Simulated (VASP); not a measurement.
# NaLiCl2 (P-4m2) in VASP: further runs, part 2 of 2

VASP 6.6.1.

## Step 3: Single point, PBE

The input, INCAR:

```
SYSTEM = NaLiCl2
PREC = Accurate
ENCUT = 520
EDIFF = 1E-6
ISMEAR = 0
SIGMA = 0.01
LREAL = .False.
LASPH = .True.
NELM = 100
ALGO = Normal
ISIF = 2
LWAVE = .False.
LCHARG = .True.
GGA = PE
LELF = .True.
LVHAR = .True.
NBANDS = 20
```

The input, KPOINTS:

```
Automatic mesh
0
Gamma
  6 6 4
  0 0 0
```

The input, POSCAR:

```
NaLiCl2
1.0
    4.1239314530      0.0000000000      0.0000000000
    0.0000000000      4.1239314530      0.0000000000
    0.0000000000      0.0000000000      5.9740480777
Li Na Cl
1 1 2
Direct
    0.0000000000      0.0000000000      0.0000000000
    0.5000000000      0.5000000000      0.5000000000
    0.0000000000      0.5000000000      0.2143288589
    0.5000000000      0.0000000000      0.7856711411
```

Potentials or basis: VASP PAW PBE potentials, release 64 (Li_sv, Na_pv, Cl).

Command:

```console
$ cat potpaw_PBE.64/Li_sv/POTCAR potpaw_PBE.64/Na_pv/POTCAR potpaw_PBE.64/Cl/POTCAR > POTCAR
$ mpirun -np 1 vasp_std > vasp.out
```

OUTCAR:

```text
SYSTEM = NaLiCl2
   PREC = Accurate
   ENCUT = 520
   EDIFF = 1E-6
   ISMEAR = 0
   LREAL = .False.
   LASPH = .True.
   NELM = 100
   ISIF = 2
   GGA = PE

 ion  position               nearest neighbor table
   1  0.000  0.000  0.000-   3 2.43   4 2.43   3 2.43   4 2.43
   2  0.500  0.500  0.500-   3 2.68   4 2.68   4 2.68   3 2.68
   3  0.000  0.500  0.214-   1 2.43   1 2.43   2 2.68   2 2.68
   4  0.500  0.000  0.786-   1 2.43   1 2.43   2 2.68   2 2.68

  LATTYP: Found a simple tetragonal cell.
 ALAT       =     4.1239314530
 C/A-ratio  =     1.4486293348

  Lattice vectors:

 A1 = (   4.1239314530,   0.0000000000,   0.0000000000)
 A2 = (   0.0000000000,   4.1239314530,   0.0000000000)
 A3 = (   0.0000000000,   0.0000000000,   5.9740480777)

Analysis of symmetry for initial positions (statically):
=====================================================================
 Subroutine PRICEL returns:
 Original cell was already a primitive cell.

 Routine SETGRP: Setting up the symmetry group for a
 simple tetragonal supercell.

 Subroutine GETGRP returns: Found  8 space group operations
 (whereof  8 operations were pure point group operations)
 out of a pool of 16 trial point group operations.

The static configuration has the point symmetry D_2d.

Analysis of symmetry for dynamics (positions and initial velocities):
=====================================================================
 Subroutine PRICEL returns:
 Original cell was already a primitive cell.

 Routine SETGRP: Setting up the symmetry group for a
 simple tetragonal supercell.

 Subroutine GETGRP returns: Found  8 space group operations
 (whereof  8 operations were pure point group operations)
 out of a pool of 16 trial point group operations.

The dynamic configuration has the point symmetry D_2d.

 Subroutine INISYM returns: Found  8 space group operations
 (whereof  8 operations are pure point group operations),
 and found     1 'primitive' translations

----------------------------------------------------------------------------------------

                                     Primitive cell

  volume of cell :     101.5995

  direct lattice vectors                    reciprocal lattice vectors
     4.123931453  0.000000000  0.000000000     0.242487057  0.000000000  0.000000000
     0.000000000  4.123931453  0.000000000     0.000000000  0.242487057  0.000000000
     0.000000000  0.000000000  5.974048078     0.000000000  0.000000000  0.167390685

  length of vectors
     4.123931453  4.123931453  5.974048078     0.242487057  0.242487057  0.167390685

  position of ions in fractional coordinates (direct lattice)
     0.000000000  0.000000000  0.000000000
     0.500000000  0.500000000  0.500000000
     0.000000000  0.500000000  0.214328859
     0.500000000  0.000000000  0.785671141

  ion indices of the primitive-cell ions
   primitive index   ion index
                 1           1
                 2           2
                 3           3
                 4           4

----------------------------------------------------------------------------------------

 KPOINTS: Automatic mesh

Automatic generation of k-mesh.
 Grid dimensions read from file:
 generate k-points for:    6    6    4

 Generating k-lattice:

  Cartesian coordinates                     Fractional coordinates (reciprocal lattice)
     0.040414509  0.000000000  0.000000000     0.166666667  0.000000000  0.000000000
     0.000000000  0.040414509  0.000000000     0.000000000  0.166666667  0.000000000
     0.000000000  0.000000000  0.041847671     0.000000000  0.000000000  0.250000000

  Length of vectors
     0.040414509  0.040414509  0.041847671

  Shift w.r.t. Gamma in fractional coordinates (k-lattice)
     0.000000000  0.000000000  0.000000000

 Subroutine IBZKPT returns following result:
 ===========================================

 Found     30 irreducible k-points:

 Following reciprocal coordinates:
            Coordinates               Weight
  0.000000  0.000000  0.000000      1.000000
  0.166667  0.000000  0.000000      4.000000
  0.333333  0.000000  0.000000      4.000000
  0.500000  0.000000  0.000000      2.000000
  0.166667  0.166667  0.000000      4.000000
  0.333333  0.166667  0.000000      8.000000
[... 16 lines left out ...]
  0.333333  0.000000  0.500000      4.000000
  0.500000  0.000000  0.500000      2.000000
 [... further k-points ...]
   k-points           NKPTS =     30   k-points in BZ     NKDIM =     30   number of bands    NBANDS=     20
   number of dos      NEDOS =    301   number of ions     NIONS =      4
   total plane-waves  NPLWV =  49152
   dimension x,y,z NGX =    32 NGY =   32 NGZ =   48
   dimension x,y,z NGXF=    64 NGYF=   64 NGZF=   96
   ions per type =               1   1   2
   NGX,Y,Z   is equivalent  to a cutoff of  12.90, 12.90, 13.36 a.u.
   NGXF,Y,Z  is equivalent  to a cutoff of  25.80, 25.80, 26.71 a.u.
 SYSTEM =  NaLiCl2
   PREC   = accura    normal or accurate (medium, high low for compatibility)
   ISTART =      0    job   : 0-new  1-cont  2-samecut
   ICHARG =      2    charge: 1-file 2-atom 10-const
   ISPIN  =      1    spin polarized calculation?
   LNONCOLLINEAR =      F non collinear calculations
   LSORBIT =      F    spin-orbit coupling
   LASPH  =      T    aspherical Exc in radial PAW
   ENCUT  =  520.0 eV  38.22 Ry    6.18 a.u.   7.67  7.67 11.11*2*pi/ulx,y,z
   NELM   =    100;   NELMIN=  2; NELMDL= -5     # of ELM steps
   EDIFF  = 0.1E-05   stopping-criterion for ELM
   LREAL  =      F    real-space projection
   EDIFFG = 0.1E-04   stopping-criterion for IOM
   NSW    =      0    number of steps for IOM
   IBRION =     -1    ionic relax: 0-MD 1-quasi-New 2-CG
   NFREE  =      0    steps in history (QN), initial steepest desc. (CG)
   ISIF   =      2    stress and relaxation
   ISYM   =      2    0-nonsym 1-usesym 2-fastsym
   POTIM  = 0.5000    time-step for ionic-motion
   TEBEG  =    0.0;   TEEND  =   0.0 temperature during run
   PSTRESS=    0.0 pullay stress
   NELECT =      24.0000    total number of electrons
   NUPDOWN=      -1.0000    fix difference up-down
   EMIN   =  10.00;   EMAX   =-10.00  energy-range for DOS
   EFERMI =   0.00;   METHOD = LEGACY
   ISMEAR =     0;   SIGMA  =   0.01  broadening in eV -4-tet -1-fermi 0-gaus
   EFERMI_NEDOS =   21; number of points for ismear=-14 and -15
   IALGO  =     38    algorithm
   IMIX   =      4    mixing-type and parameters
     AMIX     =   0.40;   BMIX     =  1.00
     AMIX_MAG =   1.60;   BMIX_MAG =  1.00
  volume/ion in A,a.u.               =      25.40       171.41
  Fermi-wavevector in a.u.,A,eV,Ry     =   1.012002  1.912407 13.934381  1.024148
  Thomas-Fermi vector in A             =   2.145085
   LORBIT       =      0    0 simple, 1 ext, 2 COOP (PROOUT), +10 PAW based schemes
   GGA     = PE    functional components
   LHFCALC =     F    Hartree Fock is set to
   AEXX    =    0.0000 exact exchange contribution
   IVDW    =     0    specifies the selected vdW correction
   LEPSILON=     F    determine dielectric tensor
   LRPA    =     F    only Hartree local field effects (RPA)
 non-spin polarized calculation
 Gauss-broadening in eV      SIGMA  =   0.01
  energy-cutoff  :      520.00
  volume of cell :      101.60
 maximum number of plane-waves:      2767
 NGX is ok and might be reduce to    32
   NGX = 15   NGY = 15   NGZ = 23

 number of electron      24.0000009 magnetization

 Free energy of the ion-electron system (eV)
  ---------------------------------------------------
  ext. energy  EPLUGINS =         0.00000000
  ---------------------------------------------------
  free energy    TOTEN  =       -14.01784068 eV

  energy without entropy =      -14.01784068  energy(sigma->0) =      -14.01784068

 E-fermi :  -1.6896     XC(G=0):  -7.1593

 val. band max:       -1.8824502439   @ k =   0.0000   0.0000   0.0000
 cond. band min:       3.2681688889   @ k =   0.0000   0.0000   0.0000
 fundamental gap:      5.1506191328
 Fermi energy:        -1.6895939090

 k-point     1 :       0.0000    0.0000    0.0000
  band No.  band energies     occupation
      1     -44.9102      2.00000
      2     -22.6811      2.00000
      3     -22.6811      2.00000
      4     -22.6626      2.00000
      5     -14.3023      2.00000
      6     -14.0206      2.00000
[... 541 lines left out ...]
     19       8.7767      0.00000
     20       9.2741      0.00000

 [... further k-points ...]

------------------------ aborting loop because EDIFF is reached ----------------------------------------

  FORCE on cell =-STRESS in cart. coord.  units (eV):
  Direction    XX          YY          ZZ          XY          YZ          ZX
  --------------------------------------------------------------------------------------
  -------------------------------------------------------------------------------------
  Total       -0.0264108     -0.0264108     -0.0223649      0.0000000      0.0000000      0.0000000
  in kB       -0.4164864     -0.4164864     -0.3526848      0.0000000      0.0000000      0.0000000
  external PRESSURE =      -0.3952192 kB  Pullay stress =       0.0000000 kB

 VOLUME and BASIS-vectors are now :
 -----------------------------------------------------------------------------
  energy-cutoff  :      520.00
  volume of cell :      101.60
      direct lattice vectors                 reciprocal lattice vectors
     4.123931453  0.000000000  0.000000000     0.242487057  0.000000000  0.000000000
     0.000000000  4.123931453  0.000000000     0.000000000  0.242487057  0.000000000
     0.000000000  0.000000000  5.974048078     0.000000000  0.000000000  0.167390685

 POSITION                                       TOTAL-FORCE (eV/Angst)
 -----------------------------------------------------------------------------------
      0.00000      0.00000      0.00000         0.000000     -0.000000      0.000000
      2.06197      2.06197      2.98702         0.000000      0.000000      0.000000
      0.00000      2.06197      1.28041         0.000000     -0.000000     -0.003551
      2.06197      0.00000      4.69364         0.000000     -0.000000      0.003551
 -----------------------------------------------------------------------------------
    total drift:                                0.000000      0.000000      0.000000

  FREE ENERGIE OF THE ION-ELECTRON SYSTEM (eV)
  ---------------------------------------------------
  free  energy   TOTEN  =       -14.0178406838 eV

  energy  without entropy=      -14.0178406838  energy(sigma->0) =      -14.01784068
```

OSZICAR:

```text
N       E                     dE             d eps       ncg     rms          rms(c)
DAV:   1     0.192006947755E+03    0.19201E+03   -0.10568E+04  1200   0.113E+03
DAV:   2     0.404062194607E+01   -0.18797E+03   -0.17707E+03  1420   0.266E+02
DAV:   3    -0.136233272843E+02   -0.17664E+02   -0.17579E+02  1408   0.890E+01
DAV:   4    -0.144786485343E+02   -0.85532E+00   -0.85162E+00  2140   0.178E+01
DAV:   5    -0.144907299486E+02   -0.12081E-01   -0.12073E-01  1552   0.191E+00    0.329E+00
DAV:   6    -0.140223862299E+02    0.46834E+00   -0.83649E-01  1428   0.423E+00    0.245E+00
DAV:   7    -0.139902251334E+02    0.32161E-01   -0.23727E-01  1664   0.224E+00    0.162E+00
DAV:   8    -0.140151028604E+02   -0.24878E-01   -0.32749E-02  1324   0.122E+00    0.345E-01
DAV:   9    -0.140156120321E+02   -0.50917E-03   -0.14590E-03  1684   0.233E-01    0.178E-01
DAV:  10    -0.140177914494E+02   -0.21794E-02   -0.25605E-03  1284   0.269E-01    0.698E-02
DAV:  11    -0.140178220153E+02   -0.30566E-04   -0.61683E-05  1556   0.546E-02    0.269E-02
DAV:  12    -0.140178276752E+02   -0.56599E-05   -0.15146E-05  1396   0.250E-02    0.566E-03
DAV:  13    -0.140178395235E+02   -0.11848E-04   -0.13443E-05  1340   0.207E-02    0.230E-03
DAV:  14    -0.140178405481E+02   -0.10246E-05   -0.16300E-06  1400   0.746E-03    0.465E-03
DAV:  15    -0.140178406838E+02   -0.13568E-06   -0.20414E-07  1152   0.316E-03
   1 F= -.14017841E+02 E0= -.14017841E+02  d E =-.231467-165
```

Wall time 19 s (1 thread of Intel Xeon 6975P-C (Granite Rapids), shared host); peak memory 0.23 GiB.

What came out:

| Item | Value |
| --- | --- |
| Free energy | -14.0178 eV |
| Largest force | 0.004 eV/Å |
| Band gap on the k mesh | 5.15 eV, direct |

Forces on the atoms (eV/Å):
```
Li   0.000  0.000  0.000
Na   0.000  0.000  0.000
Cl   0.000  0.000 -0.004
Cl   0.000  0.000  0.004
```

Caveat: the cutoff is under 1.25 times the usual one of these potentials, so pressure, stress and relaxed cells hold a basis-set (Pulay) error. PBE gaps usually lie below the measured ones, often by a third to a half.

## Step 4: Relaxation of the atoms, PBE (strain hydro of -0.005, ions relaxed)

The input, INCAR:

```
SYSTEM = NaLiCl2
ALGO = Normal ; EDIFF = 1E-6
EDIFFG = -0.002 ; ENCUT = 520
GGA = PE ; IBRION = 2
ISIF = 2 ; ISMEAR = 0
LASPH = .TRUE. ; LCHARG = .FALSE.
LREAL = .FALSE. ; LWAVE = .FALSE.
NELM = 60 ; NSW = 50
PREC = Accurate ; SIGMA = 0.01
```

The input, KPOINTS:

```
k-points
0
G
  4 4 4
  0 0 0
```

The input, POSCAR:

```
NaLiCl2
1.0
    4.1033117957      0.0000000000      0.0000000000
    0.0000000000      4.1033117957      0.0000000000
    0.0000000000      0.0000000000      5.9441778373
Li Na Cl
1 1 2
Direct
    0.0000000000      0.0000000000      0.0000000000
    0.5000000000      0.5000000000      0.5000000000
    0.0000000000      0.5000000000      0.2143288589
    0.5000000000      0.0000000000      0.7856711411
```

Command:

```console
$ cat potpaw_PBE.64/Li_sv/POTCAR potpaw_PBE.64/Na_pv/POTCAR potpaw_PBE.64/Cl/POTCAR > POTCAR
$ mpirun -np 1 vasp_std > vasp.out
```

Run time: 19 s. Hardware: 1 thread of Intel Xeon 6975P-C (Granite Rapids), shared host; peak memory 0.22 GiB.

Results (log left out):

```
Free energy               : -14.0158 eV
Energy gained by relaxing : 0.0 meV/atom
Ionic steps               : 4
Band gap on the k mesh    : 5.19 eV, direct
```

Final structure:
```
CELL_PARAMETERS angstrom
4.10331 0.00000 0.00000
0.00000 4.10331 0.00000
0.00000 0.00000 5.94418
ATOMIC_POSITIONS crystal
Li 0.00000 0.00000 0.00000
Na 0.50000 0.50000 0.50000
Cl 0.00000 0.50000 0.21386
Cl 0.50000 0.00000 0.78614
```

Levels at points of the mesh, in eV from the valence-band top:
| k point | band 8 | band 9 | band 10 | band 11 | band 12 | band 13 | band 14 | band 15 | band 16 |
| --- | --- | --- | --- | --- | --- | --- | --- | --- | --- |
| (0.00, 0.00, 0.00) | -0.67 | -0.67 | -0.10 | 0.00 | 0.00 | 5.19 | 6.75 | 9.32 | 10.69 |
| (0.50, 0.00, 0.00) | -1.19 | -0.60 | -0.56 | -0.42 | -0.08 | 7.78 | 7.94 | 8.89 | 9.46 |
| (0.50, 0.50, 0.00) | -1.27 | -0.77 | -0.61 | -0.61 | -0.35 | 6.89 | 6.89 | 8.88 | 9.38 |
| (0.00, 0.00, 0.50) | -0.76 | -0.60 | -0.60 | -0.08 | -0.08 | 6.37 | 7.06 | 9.25 | 10.03 |
| (0.50, 0.00, 0.50) | -1.54 | -0.41 | -0.26 | -0.17 | -0.08 | 7.52 | 7.79 | 9.57 | 9.70 |
| (0.50, 0.50, 0.50) | -1.02 | -1.01 | -0.68 | -0.68 | -0.66 | 7.91 | 7.91 | 9.37 | 10.23 |

Caveat: the cutoff is under 1.25 times the usual one of these potentials, so pressure, stress and relaxed cells hold a basis-set (Pulay) error. A k mesh can miss the band edges.

## Step 5: The runs side by side

| task | cell | k mesh | gap on the mesh (eV) |
| --- | --- | --- | --- |
| single point | strain hydro of -0.005, ions relaxed | 4 × 4 × 4 | 5.19 |
| single point | as given | 6 × 6 × 4 | 5.15 |
| relaxation of the atoms | atoms relaxed from: strain hydro of -0.005, ions relaxed | 4 × 4 × 4 | 5.19 |

Alike in all rows: level PBE; potentials or basis VASP PAW PBE potentials, release 64 (Li_sv, Na_pv, Cl); no spin polarisation; cutoff (eV) 520; smearing gaussian 0.01 eV.

Caveats: the cutoff is under 1.25 times the usual one of these potentials, so pressure, stress and relaxed cells hold a basis-set (Pulay) error.

Total energies depend on the potentials used, so only differences within one code and one set of settings carry meaning.
